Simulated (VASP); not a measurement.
Be$_{4}$S$_{3}$Se (ordered alloy cell): computed properties

The numbers are results of PBEsol GGA, VASP's PBE PAW potentials (set 64) (plane waves; VASP), not measurements.

```
Item                                                                                                                  Value
---------------------------------------------  ----------------------------------------------------------------------------
space group                                                                                                     P-43m (215)
cell                                           a = 4.9153 Å, b = 4.9153 Å, c = 4.9153 Å, α = 90.00°, β = 90.00°, γ = 90.00°
volume per atom                                                                                               14.84 Å³/atom
band gap (over mesh and band path)                                                                                  2.44 eV
smallest direct gap (over mesh and band path)                                                                       2.44 eV
band-edge character                                                                                          direct, Γ to Γ
density                                                                                                          2.95 g/cm³
```

```cif
data_Be4S3Se
_chemical_formula_sum 'Be4 Se1 S3'
_space_group_name_H-M_alt 'P 1'
_space_group_IT_number 1
_cell_length_a 4.91531
_cell_length_b 4.91531
_cell_length_c 4.91531
_cell_angle_alpha 90.000
_cell_angle_beta 90.000
_cell_angle_gamma 90.000
loop_
_space_group_symop_operation_xyz
  'x, y, z'
loop_
_atom_site_label
_atom_site_type_symbol
_atom_site_fract_x
_atom_site_fract_y
_atom_site_fract_z
_atom_site_occupancy
Be1 Be 0.99317 0.99317 0.99317 1
Be2 Be 0.50683 0.50683 0.99317 1
Be3 Be 0.50683 0.99317 0.50683 1
Be4 Be 0.99317 0.50683 0.50683 1
Se1 Se 0.25000 0.25000 0.25000 1
S1 S 0.75000 0.75000 0.25000 1
S2 S 0.75000 0.25000 0.75000 1
S3 S 0.25000 0.75000 0.75000 1
```

The structure was generated: Be4S3Se was put into an ordered model structure (P-43m), which need not be its known phase. It is an eight-atom cubic cell of zinc blende, in which the X points of the primitive zinc-blende cell fold onto Γ. The direct gap listed here therefore doesn't show that a disordered alloy would have a direct gap. It was relaxed first. Symmetry was kept, so distortions that lower it aren't found.
